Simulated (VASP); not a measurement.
A 71-atom supercell of GaN (wurtzite) holds Si on the Ga site with a neighbouring N vacancy in charge state +1. It is relaxed twice, with the total moment held at 1 and at 3 μB. Level of theory: PBE GGA, VASP's PBE PAW potentials (set 64) (plane waves; VASP). Settings: PREC = Normal, LREAL = Auto, ISYM = 0, NELECT = 283.0, EDIFF = 1E-5, 400 eV cut-off, 1×1×1 Γ-centred mesh, Gaussian smearing of 0.050 eV, potentials Ga N Si.

The cell is charged, with a uniform compensating background. The supercell is sampled at Γ alone, which is coarse: total energies, pressure and levels can be off, energies of defects by several tenths of an eV.

Which spin state lies lower, and by how much?

The state with 1 μB lies lower, by 2.30 eV. Its moment is spread thinly over the whole cell, with no more than about 0.02 μB on any atom: the unpaired electron sits in a state like the conduction band's, not bound at the defect. The difference is thus no purely local spin splitting of the defect, and depends on the cell size and the k-mesh.

The cell is a supercell with a defect, built from GaN (wurtzite).
